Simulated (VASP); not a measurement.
# Si (P1) in VASP: notebook, part 2 of 3

VASP 6.6.1. Earlier steps stand in the parts before.

**3. Single point, PBEsol**

INCAR reads:

```
SYSTEM = Si
PREC = Accurate ; ENCUT = 520
EDIFF = 1E-6 ; ISMEAR = -1
SIGMA = 0.17 ; LREAL = Auto
LASPH = .TRUE. ; NELM = 60
ALGO = Normal ; ISIF = 2
LWAVE = .FALSE. ; LCHARG = .FALSE.
GGA = PS ; NBANDS = 46
```

KPOINTS reads:

```
regular mesh
0
G
  2 2 2
  0 0 0
```

POSCAR reads:

```
Si
1.0
    0.0000000000      5.4300000000      5.4300000000
    5.4300000000      0.0000000000      5.4300000000
    5.4300000000      5.4300000000      0.0000000000
Si
16
Direct
    0.0336372007     -0.0059023941     -0.0136556169
    0.0773480663      0.1184346225      0.1788581952
   -0.0438858195      0.0154143646      0.5413443831
    0.1601012891      0.1004696133      0.6125506446
   -0.0529281768      0.5241252302      0.0070718232
    0.1247237569      0.5794198895      0.1359208103
    0.0213535912      0.4540423573      0.5159944751
    0.1290331492      0.6185174954      0.6229742173
    0.4401565378      0.0298434622      0.0021639042
    0.6527071823      0.0876611418      0.1198342541
    0.5609668508     -0.0066206262      0.4792173112
    0.5505156538      0.1721546961      0.6629097606
    0.4852762431      0.4848158379      0.0176335175
    0.5607274401      0.6332320442      0.1655156538
    0.4715745856      0.5399723757      0.5108747698
    0.6605709024      0.6206077348      0.6396500921
```

Potentials or basis: VASP PAW PBE potentials, release 64 (Si).

Launch:

```sh
$ cat potpaw_PBE.64/Si/POTCAR > POTCAR
$ mpirun -np 1 vasp_std > vasp.out
```

OUTCAR:

```text
SYSTEM = Si
   PREC = Accurate
   ENCUT = 520
   EDIFF = 1E-6
   ISMEAR = -1
   LREAL = Auto
   LASPH = .TRUE.
   NELM = 60
   ISIF = 2
   GGA = PS

 ion  position               nearest neighbor table
   1  0.034  0.994  0.986-   2 2.33   4 2.35  10 2.40   6 2.62
   2  0.077  0.118  0.179-   3 2.28   9 2.31   1 2.33   5 2.56
   3  0.956  0.015  0.541-   2 2.28   4 2.33   8 2.51  12 2.55
   4  0.160  0.100  0.613-   7 2.22   3 2.33   1 2.35  11 2.52
   5  0.947  0.524  0.007-   6 2.32  14 2.43   8 2.44   2 2.56
   6  0.125  0.579  0.136-  13 2.27   5 2.32   7 2.39   1 2.62
[... 8 lines left out ...]
  15  0.472  0.540  0.511-   8 2.17  14 2.19  12 2.33  16 2.53
  16  0.661  0.621  0.640-   7 2.29  11 2.35  13 2.41  15 2.53

  LATTYP: Found a face centered cubic cell.
 ALAT       =    10.8600000000

  Lattice vectors:

 A1 = (   0.0000000000,   5.4300000000,   5.4300000000)
 A2 = (   5.4300000000,   0.0000000000,   5.4300000000)
 A3 = (   5.4300000000,   5.4300000000,   0.0000000000)

Analysis of symmetry for initial positions (statically):
=====================================================================
[... 191 lines left out ...]
  band No.  band energies     occupation
      1      -6.2367      2.00000
      2      -4.0920      2.00000
      3      -4.0052      2.00000
      4      -3.7129      2.00000
      5      -3.6549      2.00000
      6      -2.4669      2.00000
[... 365 lines left out ...]
     43       9.7620      0.00000
     44       9.8700      0.00000
 [bands above 44 left out]

------------------------ aborting loop because EDIFF is reached ----------------------------------------

  FORCE on cell =-STRESS in cart. coord.  units (eV):
  Direction    XX          YY          ZZ          XY          YZ          ZX
  --------------------------------------------------------------------------------------
  -------------------------------------------------------------------------------------
  Total        0.1395642      1.4473532      0.3128082      3.7525086     -1.3642935     -5.0721864
  in kB        0.6983212      7.2419517      1.5651616     18.7759875     -6.8263557    -25.3791052
  external PRESSURE =       3.1684781 kB  Pullay stress =       0.0000000 kB

 VOLUME and BASIS-vectors are now :
 -----------------------------------------------------------------------------
  energy-cutoff  :      520.00
  volume of cell :      320.21
      direct lattice vectors                 reciprocal lattice vectors
     0.000000000  5.430000000  5.430000000    -0.092081031  0.092081031  0.092081031
     5.430000000  0.000000000  5.430000000     0.092081031 -0.092081031  0.092081031
     5.430000000  5.430000000  0.000000000     0.092081031  0.092081031 -0.092081031

 POSITION                                       TOTAL-FORCE (eV/Angst)
 -----------------------------------------------------------------------------------
     10.75380      5.53850      5.58060        -0.372848      0.283132     -1.639030
      1.61430      1.39120      1.06310         0.176719     -1.517710      1.139563
      3.02320      8.13120      5.27540        -0.159321      0.263193     -1.175421
      3.87170      4.19550      1.41490        -0.766532      1.425434     -0.202700
      2.88440      5.18100      7.98860        -0.781919      0.472886     -0.668123
      3.88430      1.41530      3.82350         1.403867     -0.825307      0.561706
[... 8 lines left out ...]
      5.70610      5.33470      5.49270         0.567492      2.833627      0.985523
      6.84320      7.06020      6.95680         0.279696     -0.890557     -1.290308
 -----------------------------------------------------------------------------------
    total drift:                                0.003800      0.000012      0.000075

  FREE ENERGIE OF THE ION-ELECTRON SYSTEM (eV)
  ---------------------------------------------------
  free  energy   TOTEN  =       -87.6020360911 eV

  energy  without entropy=      -87.3129921942  energy(sigma->0) =      -87.45751414
```

OSZICAR:

```text
N       E                     dE             d eps       ncg     rms          rms(c)
DAV:   1     0.146153270421E+03    0.14615E+03   -0.24263E+04   736   0.115E+03
DAV:   2    -0.750544003327E+02   -0.22121E+03   -0.20524E+03   886   0.166E+02
DAV:   3    -0.891667227723E+02   -0.14112E+02   -0.13636E+02   952   0.368E+01
DAV:   4    -0.895117222011E+02   -0.34500E+00   -0.34340E+00   896   0.689E+00
DAV:   5    -0.895207698109E+02   -0.90476E-02   -0.90372E-02   920   0.105E+00    0.140E+01
DAV:   6    -0.881449848978E+02    0.13758E+01   -0.87087E-01   832   0.291E+00    0.834E+00
DAV:   7    -0.876009158498E+02    0.54407E+00   -0.14720E+00   872   0.362E+00    0.758E-01
DAV:   8    -0.876014064492E+02   -0.49060E-03   -0.11782E-01   840   0.128E+00    0.541E-01
DAV:   9    -0.876018000761E+02   -0.39363E-03   -0.74383E-03   896   0.301E-01    0.214E-01
DAV:  10    -0.876019408918E+02   -0.14082E-03   -0.90287E-04   840   0.983E-02    0.874E-02
DAV:  11    -0.876020288551E+02   -0.87963E-04   -0.11456E-04   856   0.428E-02    0.289E-02
DAV:  12    -0.876020355767E+02   -0.67216E-05   -0.10402E-05   872   0.121E-02    0.105E-02
DAV:  13    -0.876020360911E+02   -0.51441E-06   -0.16635E-06   576   0.497E-03
   1 F= -.87602036E+02 E0= -.87457514E+02  d E =-.289044E+00
```

Wall time 5.7 min (1 thread of Intel Xeon 8259CL, shared host); peak memory 0.47 GiB.

Results:

```
Free energy            : -87.6020 eV
Pressure               : 0.3 GPa
Largest force          : 3.810 eV/Å
Band gap on the k mesh : 0.32 eV, direct
```

Forces in eV/Å, atoms in the order of the input:
```
Si  -0.373  0.283 -1.639
Si   0.177 -1.518  1.140
Si  -0.159  0.263 -1.175
Si  -0.767  1.425 -0.203
Si  -0.782  0.473 -0.668
Si   1.404 -0.825  0.562
Si   0.494 -0.733  1.594
Si   2.235 -1.610 -1.735
Si   1.236  3.236 -1.585
Si  -0.035 -1.314  0.801
Si   0.928 -0.416 -1.189
Si  -2.589 -0.586  2.144
Si  -1.088  0.836  0.237
Si  -1.527 -1.459  2.022
Si   0.567  2.834  0.986
Si   0.280 -0.891 -1.290
```

Caveat: the k points lie up to 0.50 Å⁻¹ apart; the PAW data sets were made with another functional, which shifts forces and pressure a little. A k mesh can miss the band edges.

**4. Single point, PBEsol**

INCAR reads:

```
SYSTEM = Si
PREC = Accurate
ENCUT = 520
EDIFF = 1E-6
ISMEAR = -1
SIGMA = 0.17
LREAL = Auto
LASPH = .TRUE.
NELM = 100
ALGO = Normal
ISIF = 2
LWAVE = .FALSE.
LCHARG = .TRUE.
GGA = PS
LELF = .TRUE.
LVHAR = .TRUE.
NBANDS = 46
```

KPOINTS reads:

```
Automatic mesh
0
G
  2 2 2
  0 0 0
```

POSCAR reads:

```
Si
1.0
    0.0000000000      5.4300000000      5.4300000000
    5.4300000000      0.0000000000      5.4300000000
    5.4300000000      5.4300000000      0.0000000000
Si
16
Direct
    0.0348158379     -0.0259944751      0.0387753223
    0.0322283610      0.1743646409      0.1821731123
   -0.0227900552     -0.0792173112      0.6238397790
    0.1898158379      0.0518784530      0.6507366483
   -0.0357182320      0.5347605893     -0.0581307551
    0.0881215470      0.6040147330      0.1309023941
    0.0006353591      0.4255524862      0.5453314917
    0.1729926335      0.5942265193      0.5836924494
    0.4413812155     -0.0207366483      0.0631491713
    0.6615285451      0.1464825046      0.0425046041
    0.6157642726      0.0295211786      0.4181215470
    0.6115009208      0.1203222836      0.6609852670
    0.5019705341      0.4704051565     -0.0005709024
    0.6025874770      0.5862338858      0.1561970534
    0.5070994475      0.5812430939      0.4891252302
    0.6631307551      0.6767034991      0.6545119705
```

Launch:

```sh
$ cat potpaw_PBE.64/Si/POTCAR > POTCAR
$ mpirun -np 1 vasp_std > vasp.out
```

Run time: 6.5 min. Hardware: 1 thread of Intel Xeon 8259CL, shared host; peak memory 0.47 GiB.

The run converged. Its results:

* Free energy: -84.3743 eV
* Pressure: -2.7 GPa
* Largest force: 4.644 eV/Å
* Band gap on the k mesh: zero (band 32 reaches 5.95 eV, above the bottom of band 33 at 5.85 eV)

Forces in eV/Å, atoms in the order of the input:
```
Si  -1.130 -1.267 -0.588
Si  -0.244  1.659 -0.040
Si   0.492 -0.840  1.342
Si   0.119  0.163  0.010
Si   0.943  1.009 -0.044
Si   0.025  1.267  0.209
Si  -0.611 -0.592  1.554
Si  -0.503 -0.781 -1.078
Si  -0.082 -0.661  0.628
Si  -2.851  2.526 -2.374
Si   0.206 -0.924 -1.028
Si   1.324  0.541  0.442
Si   3.685 -2.673  0.918
Si  -0.025 -0.874  0.889
Si  -0.177  2.010 -0.157
Si  -1.171 -0.562 -0.684
```

Stress tensor (GPa, compression positive):
```
-0.09 -0.41  1.59
-0.41 -3.40 -0.62
 1.59 -0.62 -4.68
```

Levels at points of the mesh, in eV from the Fermi level:
```csv
k point,band 30,band 31,band 32,band 33,band 34,band 35
"(0.00, 0.00, 0.00)",-0.53,-0.39,-0.29,-0.02,0.45,0.55
"(0.50, 0.00, 0.00)",-0.60,-0.37,-0.14,0.02,0.34,0.76
"(0.00, 0.50, 0.00)",-0.77,-0.62,-0.45,0.23,0.41,0.70
"(0.00, 0.00, 0.50)",-0.68,-0.28,-0.20,0.18,0.57,0.86
"(0.50, 0.50, 0.50)",-0.73,-0.15,0.07,0.36,0.56,0.86
"(0.50, 0.50, 0.00)",-0.91,-0.74,-0.61,0.43,0.64,1.41
"(0.00, 0.50, 0.50)",-0.83,-0.53,-0.37,0.23,0.71,0.95
"(0.50, 0.00, 0.50)",-0.95,-0.81,-0.55,0.33,0.94,1.33
```

Caveat: the k points lie up to 0.50 Å⁻¹ apart; the PAW data sets were made with another functional, which shifts forces and pressure a little.

**5. Single point, PBEsol**

INCAR reads:

```
SYSTEM = Si
PREC = Accurate
ENCUT = 520
EDIFF = 1E-7
ISMEAR = -1
SIGMA = 0.17
LREAL = Auto
LASPH = .True.
NELM = 60
ALGO = Normal
ISIF = 2
LWAVE = .False.
LCHARG = .False.
GGA = PS
NBANDS = 46
```

KPOINTS reads:

```
regular mesh
0
Gamma
  2 2 2
  0 0 0
```

POSCAR reads:

```
Si
1.0
    0.0000000000      5.4300000000      5.4300000000
    5.4300000000      0.0000000000      5.4300000000
    5.4300000000      5.4300000000      0.0000000000
Si
16
Direct
    0.0715930018     -0.0338766114     -0.0103406998
    0.0414456722      0.1257366483      0.2326795580
   -0.0499355433     -0.0662891344      0.6440791897
    0.2356261510      0.0202302026      0.6102854512
    0.0046316759      0.5085911602      0.0461602210
    0.2019797422      0.5949631676      0.1251841621
    0.0193278085      0.3970257827      0.5004327808
    0.0986648250      0.5501749540      0.6667311234
    0.4041252302     -0.0374585635      0.0475322284
    0.6957182320      0.0471546961      0.0863075506
    0.6011878453      0.0041160221      0.4885911602
    0.6151841621      0.1519613260      0.7225138122
    0.5377440147      0.3972099448      0.0397882136
    0.6092541436      0.5921454880      0.1860128913
    0.4483977901      0.5004235727      0.5653406998
    0.5967219153      0.6288213628      0.6453038674
```

Launch:

```sh
$ cat potpaw_PBE.64/Si/POTCAR > POTCAR
$ mpirun -np 1 vasp_std > vasp.out
```

It took 7.1 min on 1 thread of Intel Xeon 8259CL, shared host; peak memory 0.47 GiB.

The run converged. Its results:

* Free energy: -84.7990 eV
* Pressure: -4.0 GPa
* Largest force: 2.790 eV/Å
* Band gap on the k mesh: 0.05 eV, indirect (least direct gap 0.14 eV)

Forces in eV/Å, atoms in the order of the input:
```
Si   0.416  0.121  0.361
Si  -0.227  0.116 -0.038
Si  -2.353  0.637  1.296
Si   1.020 -0.328 -0.277
Si  -0.624 -0.877 -1.439
Si   1.281 -0.663 -1.722
Si   1.134 -0.223  0.531
Si   1.275 -0.507 -0.688
Si   0.074  0.702  0.326
Si  -0.178  0.495 -0.984
Si  -0.807 -0.237 -0.577
Si   0.124 -0.224 -1.532
Si   0.152  0.313  2.768
Si  -0.818 -0.312  0.183
Si  -0.698 -0.750  0.657
Si   0.229  1.737  1.135
```

Stress tensor (GPa, compression positive):
```
-4.40 -2.51 -0.11
-2.51 -2.99  0.98
-0.11  0.98 -4.55
```

Levels at points of the mesh, in eV from the valence-band top:
```tsv
k point	band 30	band 31	band 32	band 33	band 34	band 35
(0.00, 0.00, 0.00)	-0.36	-0.24	-0.09	0.05	0.20	0.39
(0.50, 0.00, 0.00)	-0.70	-0.16	-0.08	0.07	0.22	1.06
(0.00, 0.50, 0.00)	-0.67	-0.23	-0.21	0.17	0.42	0.80
(0.00, 0.00, 0.50)	-0.72	-0.54	-0.11	0.16	0.35	1.01
(0.50, 0.50, 0.50)	-0.59	-0.29	0.00	0.17	0.51	0.66
(0.50, 0.50, 0.00)	-0.75	-0.54	-0.49	0.29	0.68	1.18
(0.00, 0.50, 0.50)	-0.83	-0.72	-0.47	0.20	0.51	1.42
(0.50, 0.00, 0.50)	-0.97	-0.82	-0.54	0.93	1.04	1.32
```

Caveat: the k points lie up to 0.50 Å⁻¹ apart; the PAW data sets were made with another functional, which shifts forces and pressure a little. A k mesh can miss the band edges.

[end of part 2 of 3]
